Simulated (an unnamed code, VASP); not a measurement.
# NF3 in two plane-wave programs

One calculation is typed for both programs; each brings its own data sets and cutoff. How far apart do they land? The structure shown is the end of the VASP relaxation below.

Program: the unnamed code. Level of theory: plane waves, with VASP 6.6.1 beside it; single point at RPBE with D3(BJ). Results are calculated unless marked as measured.

## 1. The starting structure

The cell holds 4 atoms: 3 F and 1 N. Cell: a = 13.000 Å, b = 13.500 Å, c = 14.000 Å, α = 90.0°, β = 90.0°, γ = 90.0°. Vacuum lies along a, b and c.

Coordinates:

```xyz
4
Lattice="13.0000 0.0000 0.0000 0.0000 13.5000 0.0000 0.0000 0.0000 14.0000" Properties=species:S:1:pos:R:3
F     7.2837    5.9765    7.8688
F     5.7500    7.5565    7.8699
F     7.1028    7.3362    6.1475
N     6.3023    6.5589    7.0247
```

## 2. VASP: relaxation, RPBE with D3(BJ)

This run makes the geometry at which the two programs are then compared.

Lines of VASP's logs that name or quote its potential files are left out.

INCAR reads:

```
SYSTEM = NF3
PREC = Normal
ENCUT = 400
EDIFF = 1E-05
NELM = 120
ISMEAR = 0
SIGMA = 0.01
LREAL = Auto
ALGO = Fast
GGA = RP
IVDW = 12
LORBIT = 11
LWAVE = .FALSE.
LCHARG = .FALSE.
NCORE = 4
IBRION = 2
NSW = 40
ISIF = 2
EDIFFG = -0.03
POTIM = 0.4
ISYM = 0
```

POSCAR reads:

```
NF3
1.0
   13.0000000000      0.0000000000      0.0000000000
    0.0000000000     13.5000000000      0.0000000000
    0.0000000000      0.0000000000     14.0000000000
F N
3 1
Direct
    0.5580367300      0.4423888700      0.5604785600
    0.4419632700      0.5576111300      0.5605857100
    0.5443523600      0.5415509000      0.4394142900
    0.4894065500      0.4901609300      0.5045928600
```

KPOINTS reads:

```
Automatic mesh
0
Gamma
1 1 1
0 0 0
```

PAW data sets: F and N (PBE family, release 64).

Command:

```console
mpirun -np 4 vasp_gam
```

Numbers of over 12 decimals in the logs are rounded to 6 here.

The program printed:

```text
[banner, memory and clock lines left out]
running    4 mpi-ranks, on    1 nodes
 distrk:  each k-point on    4 cores,    1 groups
 distr:  one band on    4 cores,    1 groups

 POSCAR found type information on POSCAR F N
 POSCAR found :  2 types and       4 ions
|                                                                             |
|               ----> ADVICE to this user running VASP <----                  |
|                                                                             |
|     You have a (more or less) 'small supercell' and for smaller cells       |
|     it is recommended to use the reciprocal-space projection scheme!        |
|     The real-space optimization is not efficient for small cells and it     |
|     is also less accurate ...                                               |
|     Therefore, set LREAL=.FALSE. in the INCAR file.                         |
|                                                                             |

|                                                                             |
|               ----> ADVICE to this user running VASP <----                  |
|                                                                             |
|     You enforced a specific xc type in the INCAR file but a different       |
|     [... a line on the potential file left out ...]
|     I HOPE YOU KNOW WHAT YOU ARE DOING!                                     |
|                                                                             |

 LDA part: xc-table for (Slater+PW92), standard interpolation
 POSCAR, INCAR and KPOINTS ok, starting setup
 FFT: planning ... GRIDC
 FFT: planning ... GRID_SOFT
 FFT: planning ... GRID
 WAVECAR not read
 entering main loop
       N       E                     dE             d eps       ncg     rms          rms(c)
DAV:   1     0.265387361730E+03    0.26539E+03   -0.65773E+03    50   0.718E+02
DAV:   2     0.928972944686E+02   -0.17249E+03   -0.17202E+03    67   0.173E+02
DAV:   3    -0.296588914164E+01   -0.95863E+02   -0.95806E+02    51   0.919E+01
DAV:   4    -0.160708473533E+02   -0.13105E+02   -0.13104E+02    36   0.480E+01
DAV:   5    -0.162712517074E+02   -0.20040E+00   -0.20036E+00    52   0.646E+00    0.102E+01
RMM:   6    -0.146702223287E+02    0.16010E+01   -0.47427E+00    34   0.144E+01    0.518E+00
RMM:   7    -0.145292794483E+02    0.14094E+00   -0.79400E-01    34   0.651E+00    0.229E+00
RMM:   8    -0.145164153397E+02    0.12864E-01   -0.18366E-01    34   0.342E+00    0.356E-01
RMM:   9    -0.145172995755E+02   -0.88424E-03   -0.21958E-02    36   0.108E+00    0.172E-01
RMM:  10    -0.145180799446E+02   -0.78037E-03   -0.68672E-03    35   0.544E-01    0.989E-02
RMM:  11    -0.145180808315E+02   -0.88690E-06   -0.19374E-03    34   0.314E-01    0.429E-02
RMM:  12    -0.145182080364E+02   -0.12720E-03   -0.43195E-04    36   0.121E-01    0.124E-02
RMM:  13    -0.145182386602E+02   -0.30624E-04   -0.82637E-05    26   0.478E-02    0.776E-03
RMM:  14    -0.145183336583E+02   -0.94998E-04   -0.22107E-05    23   0.245E-02    0.341E-03
RMM:  15    -0.145183573251E+02   -0.23667E-04   -0.39060E-06    19   0.105E-02    0.338E-03
RMM:  16    -0.145184003529E+02   -0.43028E-04   -0.11476E-05    22   0.127E-02    0.139E-03
RMM:  17    -0.145184125791E+02   -0.12226E-04   -0.28429E-06    15   0.778E-03    0.858E-04
RMM:  18    -0.145184218105E+02   -0.92314E-05   -0.17487E-06    14   0.643E-03
   1 F= -.14691311E+02 E0= -.14691311E+02  d E =-.146913E+02
[...]
2 F= -.14453054E+02 E0= -.14453054E+02  d E =0.238257E+00
[...]
3 F= -.15065906E+02 E0= -.15065906E+02  d E =-.374595E+00
[...]
4 F= -.15065784E+02 E0= -.15065784E+02  d E =-.374473E+00
[...]
5 F= -.15068683E+02 E0= -.15068683E+02  d E =-.289902E-02
[...]
6 F= -.15068771E+02 E0= -.15068771E+02  d E =-.298639E-02
[...]
7 F= -.15068778E+02 E0= -.15068778E+02  d E =-.745867E-05
 trial-energy change:   -0.000007  1 .order    0.000017   -0.001026    0.001059
 step:   0.4544(harm=  0.4544)  dis= 0.00141  next Energy=   -15.069023 (dE=-0.253E-03)
 bond charge predicted
       N       E                     dE             d eps       ncg     rms          rms(c)
DAV:   1    -0.148983675111E+02   -0.37634E-03   -0.52445E-02    34   0.216E+00    0.816E-02
RMM:   2    -0.148983459587E+02    0.21552E-04   -0.94090E-04    34   0.285E-01    0.409E-02
RMM:   3    -0.148983605951E+02   -0.14636E-04   -0.96976E-05    33   0.928E-02    0.174E-02
RMM:   4    -0.148983729821E+02   -0.12387E-04   -0.20928E-05    23   0.392E-02    0.629E-03
RMM:   5    -0.148983748410E+02   -0.18588E-05   -0.28093E-06    21   0.142E-02
   8 F= -.15069055E+02 E0= -.15069055E+02  d E =-.284354E-03
 curvature:  -0.23 expect dE=-0.938E-06 dE for cont linesearch -0.956E-07
 trial: gam=-0.01619 g(F)=  0.411E-05 g(S)=  0.000E+00 ort = 0.216E-04 (trialstep = 0.830E+00)
 search vector abs. value=  0.370E-05
 reached required accuracy - stopping structural energy minimisation
```

OUTCAR, selected parts (step 2):

```text
ion  position               nearest neighbor table
   1  0.558  0.442  0.560-   4 1.35
   2  0.442  0.558  0.561-   4 1.35
   3  0.544  0.542  0.439-   4 1.35
   4  0.489  0.490  0.505-   2 1.35   1 1.35   3 1.35

 Found      1 irreducible k-points:

   k-points           NKPTS =      1   k-points in BZ     NKDIM =      1   number of bands    NBANDS=     17

   dimension x,y,z NGX =    64 NGY =   70 NGZ =   70
   dimension x,y,z NGXF=   128 NGYF=  140 NGZF=  140

   ENCUT  =  400.0 eV  29.40 Ry    5.42 a.u.  21.20 22.02 22.83*2*pi/ulx,y,z

   NELECT =      26.0000    total number of electrons

 k-points in reciprocal lattice and weights: Automatic mesh
   0.00000000  0.00000000  0.00000000       1.000

 Edisp (eV)   -0.17078

 average (electrostatic) potential at core
       1 -87.5934       2 -87.5941       3 -87.5934       4 -80.2575

 E-fermi :  -8.7052

 k-point     1 :       0.0000    0.0000    0.0000
  band No.  band energies     occupation
    ...
      9     -11.5366      2.00000
     10     -10.5255      2.00000
     11     -10.5240      2.00000
     12     -10.1281      2.00000
     13      -8.8061      2.00000
     14      -2.3160      0.00000
     15      -1.9687      0.00000
     16      -1.9652      0.00000
     17      -0.2829      0.00000

 Edisp (eV)   -0.17068

  Total      -3.76835    -3.81612    -3.65873    -0.21332    -0.14952    -0.14998
  in kB      -2.45729    -2.48844    -2.38581    -0.13910    -0.09750    -0.09780
  external pressure =       -2.44 kB  Pullay stress =        0.00 kB

  energy-cutoff  :      400.00
  volume of cell :     2457.00
      direct lattice vectors                 reciprocal lattice vectors
    13.000000000  0.000000000  0.000000000     0.076923077  0.000000000  0.000000000
     0.000000000 13.500000000  0.000000000     0.000000000  0.074074074  0.000000000
     0.000000000  0.000000000 14.000000000     0.000000000  0.000000000  0.071428571

 POSITION                                       TOTAL-FORCE (eV/Angst)
 -----------------------------------------------------------------------------------
      7.28373      5.97652      7.86880         0.002183      0.002314      0.001110
      5.74998      7.55651      7.86994        -0.006769     -0.002972     -0.004467
      7.10283      7.33619      6.14755         0.001078      0.000555      0.002403
      6.30232      6.55889      7.02471         0.003507      0.000103      0.000953
 -----------------------------------------------------------------------------------
    total drift:                                0.006096     -0.002253     -0.009745

  FREE ENERGIE OF THE ION-ELECTRON SYSTEM (eV)
  ---------------------------------------------------
  free  energy   TOTEN  =       -15.0690552016 eV

  energy  without entropy=      -15.0690552016  energy(sigma->0) =      -15.06905520

 reached required accuracy - stopping structural energy minimisation

 total charge
# of ion       s       p       d       tot
------------------------------------------
    1        1.802   4.273   0.000   6.075
    2        1.802   4.273   0.000   6.075
    3        1.802   4.273   0.000   6.075
    4        1.370   2.010   0.000   3.380
--------------------------------------------------
tot          6.777  14.829   0.000  21.606
```

CONTCAR:

```
NF3
   1.00000000000000
    13.0000000000000000    0.0000000000000000    0.0000000000000000
     0.0000000000000000   13.5000000000000000    0.0000000000000000
     0.0000000000000000    0.0000000000000000   14.0000000000000000
  F               N
     3     1
Direct
     0.5602869248114787    0.4427048801511284    0.5620570099000439
     0.4423065100037373    0.5597411762917976    0.5621389071857629
     0.5463718596613033    0.5434217965498822    0.4391106478531857
     0.4847936155234768    0.4858439770071906    0.5017648550610098
```

## 3. The unnamed code: single point, RPBE with D3(BJ)

The unnamed code runs on its default PAW (the set named soft_2) files.

The same cell, functional, mesh and smearing now go to the unnamed code, which takes its cutoff from its data sets.

input.yaml reads:

```yaml
crystal:
  lattice:
    - [13.0, 0.0, 0.0]
    - [0.0, 13.5, 0.0]
    - [0.0, 0.0, 14.0]
  atoms:
    - { symbol: F, position: [0.56028692, 0.44270488, 0.56205701] }
    - { symbol: F, position: [0.44230651, 0.55974118, 0.56213891] }
    - { symbol: F, position: [0.54637186, 0.5434218, 0.43911065] }
    - { symbol: "N", position: [0.48479362, 0.48584398, 0.50176486] }
hamiltonian:
  xc: rpbe
  pseudopotentials: { kind: paw }
  dispersion: d3bj
kpoints:
  mp_grid: { grid: [1, 1, 1] }
scf:
  occupations: { method: gaussian, width: 0.01 }
  n_extra_bands: 5
output:
  forces: true
  eigenvalues: true
```

Command:

```console
dft run input.yaml --threads 4 --pin off --max-ram 9216MiB --backend cpu --events-out ev --progress --plain --runs-dir out
```

The program printed:

```text
scf.n_extra_bands = 5 over 13 filled bands (N_el = 26.0): the run solves 18 bands
Engine: dft, x86_64-unknown-linux-gnu
Pseudopotentials: kind: paw
Pseudopotential: F, paw, valence charge 7, recommended cutoff 420 eV (normal), F.paw
Pseudopotential: N, paw, valence charge 5, recommended cutoff 420 eV (normal), N.paw
Functional definition: RPBE
  parameter kappa = 0.804
  parameter beta = 0.066725
  exchange = rpbe_x(kappa = kappa, mu = beta*pi^2/3)
  correlation = pbe_c(beta = beta)
Crystal: 4 atoms, lattice volume = 2457.000 Å³
Basis set: ecut = 420 eV, 48037 PW (Γ), exchange–correlation on 180×192×192 points (8 copies of the dense FFT grid, shifted against one another)
Bands: 18, of which v1, the nominal top of the filled ones, is band 13 counted from 1 (12 counted from 0)
Symmetry: 1 space group operations
Space group: P1 (ITA 1), of the structure as read, at distance tolerance 1.3e-4 Å
k-points: 1
Non-local potential: F, projectors of the file, l = 0: 2, l = 1: 2, l = 2: 1
Non-local potential: N, projectors of the file, l = 0: 2, l = 1: 2, l = 2: 1
PAW form: soft (Blöchl's): semilocal exchange-correlation on the pseudo side does not see the compensation charge
PAW frozen core: F, regenerated for the run's functional, and the local potential with it (the file was generated under x = pbe(κ = 0.804, μ = 0.219515), c = pbe(β = 0.066725))
PAW frozen core: N, regenerated for the run's functional, and the local potential with it (the file was generated under x = pbe(κ = 0.804, μ = 0.219515), c = pbe(β = 0.066725))
PAW one-centre angular grid: F, 110 points (default); XC on 64 Gauss nodes
PAW one-centre angular grid: N, 110 points (default); XC on 64 Gauss nodes
Initial density: superposition of atomic densities (neutral atoms: chi_scale 0, normalization atom), corrected by the library's trained network
Initial wavefunctions: pseudopotential atomic-orbital guess
Functional: x = rpbe, c = pbe(β = 0.066725)
SCF iter   1: F=—  HF=-2810.982593 eV  |F-HF|=—  |Δ(HF+E_count)|=         —  Δρ=1.11e-3  dr2=1.72e-2  ethr=1.77e-3  ⟨swp⟩=7.0  Hψ=103  notcnv=0
preconditioner: auto → Resta (q_TF=auto, 1.278 Å⁻¹)  ε∞=1.1  [insulator: Δε(μ)=6.682 eV  Ē_g=11.647 eV  σ=0.010 eV  W_gap=1.00  n_scr=80 (ndim 8)  ℏωp=3.4 eV  f_vac=0.954  D(μ)=0.00/eV (n_scr^D=0)  ε∞_Penn≈1.1  vacuum switching on, ρ_ref=9.8e-3 e/Å³]
SCF iter   2: F=—  HF=-2810.988077 eV  |F-HF|=—  |Δ(HF+E_count)|=   5.48e-3  Δρ=7.55e-4  dr2=8.30e-3  ethr=6.61e-5  ⟨swp⟩=4.0  Hψ=45  notcnv=0  defer=1
SCF iter   3: F=—  HF=-2810.989556 eV  |F-HF|=—  |Δ(HF+E_count)|=   1.48e-3  Δρ=3.18e-4  dr2=1.62e-3  ethr=3.19e-5  ⟨swp⟩=4.0  Hψ=34  notcnv=0  defer=1
SCF iter   4: F=—  HF=-2810.991553 eV  |F-HF|=—  |Δ(HF+E_count)|=   2.00e-3  Δρ=1.32e-4  dr2=2.59e-4  ethr=6.21e-6  ⟨swp⟩=6.0  Hψ=34  notcnv=0  defer=1
SCF iter   5: F=—  HF=-2810.992452 eV  |F-HF|=—  |Δ(HF+E_count)|=   8.98e-4  Δρ=3.24e-5  dr2=1.42e-5  ethr=9.96e-7  ⟨swp⟩=5.0  Hψ=31  notcnv=0  defer=1
SCF iter   6: F=—  HF=-2810.992726 eV  |F-HF|=—  |Δ(HF+E_count)|=   2.74e-4  Δρ=3.82e-6  dr2=1.39e-7  ethr=5.46e-8  ⟨swp⟩=4.0  Hψ=33  notcnv=0  defer=1
SCF iter   7: F=-2810.992732 eV  HF=-2810.992732 eV  |F-HF|=7.80e-8  |Δ(HF+E_count)|=   5.88e-6  Δρ=9.90e-7  dr2=1.53e-8  ethr=3.85e-10  ⟨swp⟩=17.0  Hψ=111  notcnv=0
SCF 1 converged in 7 iterations: F = -2810.992732 eV  dr2 = 1.53e-8
  greatest PAW one-centre occupation: 0.940 electrons in one spin orbital (limit 2), on the F atom at site 1 (counted from 0), in its partial waves of l = 0
SCF converged after 7 iterations
Free energy (F): -2810.992732 eV
Harris-Foulkes:  -2810.992732 eV  (|F-HF|=7.80e-8)
Internal energy: -2810.992732 eV  (E = F + TS)
E sigma→0 (E₀):  -2810.992732 eV
Fermi energy:    -5.436919 eV
--- Per-component energies (eV) ---
  E_band       = -446.888420
  E_kinetic    = 734.742372
  E_local      = -6736.853521  (includes V_loc(G=0)·N_el)
  E_nonlocal   = 261.856912
  E_hartree    = 2940.313276
  E_xc         = -296.597655
  E_vxc        = -377.676734  (∫ρ·V_xc dr)
  E_paw        = -730.066050  (= ΣΔE_a)
  E_vpaw       = -209.590809  (= ΣTr[D̂ρ^β])
  E_aug_tail   = 0.006213  (compensation charges beyond the density's cutoff)
  E_ewald      = 1015.863118
  E_disp       = -0.170679  (pairwise vdW)
  E_core_change = -0.086718  (= ΣΔE_core)
  E_smearing   = -0.000000  (= −TS)
  E_closure    = -0.000000  (closes the sum)
  Σ components = -2810.992732   (vs F -2810.992732, Δ=0.00e0)
--- Forces (eV/Å), atoms counted from 1 ---
  atom   1  F     -0.20911750     0.13240202    -0.17381535
  atom   2  F      0.12738651    -0.21173766    -0.17526327
  atom   3  F     -0.16764395    -0.16019683     0.18939391
  atom   4  N      0.24938919     0.23960449     0.15962460
  max |Σ_I F_I| component: 7.20e-5 eV/Å
--- Band table (eV) ---
  k-point 0: bands = [... 9 lower, -10.4518, -10.4505, -10.0656, -8.7275, -2.1464, -1.8083, -1.8052, -0.2255, ... 1 higher]
```

It took 4.2 s on 4 threads of AMD EPYC 7R43, shared host; peak memory 1.2 GiB.

## 4. Differences

Known differences besides the potentials themselves: the cutoff is 420 eV in the unnamed code and 400 eV in VASP (PREC = Normal, projectors in real space); the unnamed code makes its cores anew for this functional, VASP keeps those of its PBE data sets; VASP leaves aspherical gradient terms in its spheres out (LASPH is not set), the unnamed code keeps them. Total energies have different zeros and are not compared.

The two programs side by side:

| quantity | unnamed code | VASP | difference |
| --- | --- | --- | --- |
| gap on the k mesh (eV) | 6.581 | 6.490 | +0.091 |

At this near-relaxed geometry the largest component of a force difference is 246 meV/Å.

## 5. What the set-up changes

Further runs change the set-up of one program: the unnamed code's method, potentials or start, or VASP's data sets, cutoff or form of LDA. The table gives the unnamed code less VASP for each quantity, since a change that brings one quantity closer may part another.

| run | r.m.s. force difference (meV/Å) | gap on the k mesh (eV) |
| --- | --- | --- |
| as above | 186 | 0.091 |
| unnamed code's larger PAW set (cutoff 1300 eV) | 198 | 0.12 |
| norm-conserving potentials (cutoff 1320 eV) | 151 | -0.13 |

Wall times of the further runs, in the table's order: the unnamed code 22 s and the unnamed code 18 s, on 4 threads of AMD EPYC 7R43 (Zen 3), shared host.

## 6. Summary of results

```
r.m.s. force difference (single point, RPBE with D3(BJ))         : 186 meV/Å
difference in gap on the k mesh (single point, RPBE with D3(BJ)) : 0.091 eV
```

What this shows: The r.m.s. force difference is 186 meV/Å (single point, RPBE with D3(BJ)), beyond the 12 meV/Å picked in this series as the mark of a large difference. By the marks of this series, far apart in the single point, RPBE with D3(BJ) pair: the r.m.s. force difference, 186 meV/Å and the difference in gap on the k mesh, 0.091 eV. Single point, RPBE with D3(BJ), the unnamed code's larger PAW set (cutoff 1300 eV): the difference in gap on the k mesh goes from 0.091 to 0.12 eV. Single point, RPBE with D3(BJ), norm-conserving potentials (cutoff 1320 eV): the difference in gap on the k mesh goes from 0.091 to -0.13 eV. Such differences can come from data sets, numerical settings and the points named under the comparisons, not from the functional's error against experiment.

[Lines on the potential files, build, host, timing and source positions are cut from VASP's logs without a mark.]

[Logs are printed without paths, hosts, clocks, repeated set-up lines and the standing remarks that a program may print on its own settings, such as how far it seeks lower states.]

[Hosts, paths, dates, database ids (printed as entryN), source tags and the programs' standing remarks are cut or masked in the printed files.]
